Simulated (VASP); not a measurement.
Given:

```
CELL_PARAMETERS angstrom
     -3.25255     3.25255     6.41992
      3.25255    -3.25255     6.41992
      3.25255     3.25255    -6.41992
ATOMIC_POSITIONS crystal
  Ag 0.75000 0.25000 0.50000
  Ag 0.00000 0.00000 0.00000
  In 0.25000 0.75000 0.50000
  In 0.50000 0.50000 0.00000
  Te 0.12128 0.12500 0.49628
  Te 0.62872 0.62500 0.50372
  Te 0.37500 0.87872 0.00372
  Te 0.87500 0.37128 0.99628
```

Method: r2SCAN meta-GGA, VASP's PBE PAW potentials (set 64) (plane waves; VASP). Settings: 400 eV cut-off, 6×6×6 Γ-centred mesh, tetrahedra with Blöchl corrections, potentials Ag In_d Te.

The cores are frozen, which limits the accuracy of field gradients.

**Question.** Give the principal components of the electric field gradient (V/Å²) and the asymmetry η at each nucleus.

**Answer.** 
```json
[
 {"atom": "Ag1", "Vxx": "-4.1", "Vyy": "-4.1", "Vzz": "8.3", "η": "0.00"},
 {"atom": "Ag2", "Vxx": "-4.1", "Vyy": "-4.1", "Vzz": "8.3", "η": "0.00"},
 {"atom": "In3", "Vxx": "0.5", "Vyy": "0.5", "Vzz": "-1.0", "η": "0.00"},
 {"atom": "In4", "Vxx": "0.5", "Vyy": "0.5", "Vzz": "-1.0", "η": "0.00"},
 {"atom": "Te5", "Vxx": "212.2", "Vyy": "37.6", "Vzz": "-249.7", "η": "0.70"},
 {"atom": "Te6", "Vxx": "212.2", "Vyy": "37.6", "Vzz": "-249.7", "η": "0.70"},
 {"atom": "Te7", "Vxx": "212.2", "Vyy": "37.6", "Vzz": "-249.7", "η": "0.70"},
 {"atom": "Te8", "Vxx": "212.2", "Vyy": "37.6", "Vzz": "-249.7", "η": "0.70"}
]
```

The structure was generated: InAgTe2 was put into the chalcopyrite type (I-42d), which need not be its known phase. It was relaxed first.
